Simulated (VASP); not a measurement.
Computed with LDA (Ceperley-Alder, Perdew-Zunger), VASP's LDA PAW potentials (set 64) (plane waves; VASP 6.6.1).

The input files of a VASP run:

**INCAR**
```
SYSTEM = Al2O
PREC = Accurate; ENCUT = 400; LREAL = .FALSE.
LASPH = .TRUE.
EDIFF = 1E-6; NELM = 100; ALGO = Normal
ISMEAR = -1; SIGMA = 0.1
ISIF = 2
LWAVE = .FALSE.; LCHARG = .FALSE.
```

File KPOINTS:
```
Automatic mesh
0
Gamma
11 11 11
0 0 0
```

POSCAR:
```
Al2O
1
    0.0000000000     2.4900000000     2.4900000000
    2.4900000000     0.0000000000     2.4900000000
    2.4900000000     2.4900000000     0.0000000000
O Al
1 2
Direct
 -0.0107240000   0.0153260000  -0.0049410000
  0.2475180000   0.2429420000   0.2540780000
  0.7632060000   0.7417310000   0.7508620000
```

POTCAR, in this order: O Al (LDA.64 set). Program: vasp_std.

At this cut-off the stress carries a Pulay error, which pulls relaxed volumes low.

### Question
Predict the energy per atom (σ→0), pressure, largest force, band gap (on the k-mesh).

### Answer

- energy per atom (σ→0): -4.169 eV/atom
- band gap (on the k-mesh): none (metal, semimetal or under 0.01 eV)
- pressure: 48.22 GPa
- largest force: 0.690 eV/Å

OSZICAR:
```
...
DAV:   6    -0.127179568180E+02    0.83745E+00   -0.98969E+00 13836   0.247E+01    0.358E+00
DAV:   7    -0.125555770914E+02    0.16238E+00   -0.96825E-01 14262   0.775E+00    0.129E+00
DAV:   8    -0.125363968252E+02    0.19180E-01   -0.91264E-02 13650   0.285E+00    0.507E-01
DAV:   9    -0.125352691864E+02    0.11276E-02   -0.40726E-03 14410   0.587E-01    0.243E-01
DAV:  10    -0.125352274684E+02    0.41718E-04   -0.61176E-04 14424   0.230E-01    0.901E-02
DAV:  11    -0.125351831582E+02    0.44310E-04   -0.13397E-04 14276   0.114E-01    0.138E-02
DAV:  12    -0.125351832299E+02   -0.71713E-07   -0.11067E-06  8978   0.108E-02
   1 F= -.12535183E+02 E0= -.12507393E+02  d E =-.555807E-01
```

The structure comes from a measured Al2O entry (Fm-3m) of the Crystallography Open Database, whose conditions weren't checked. The cell was not relaxed at this level, atoms are displaced from their ideal sites.
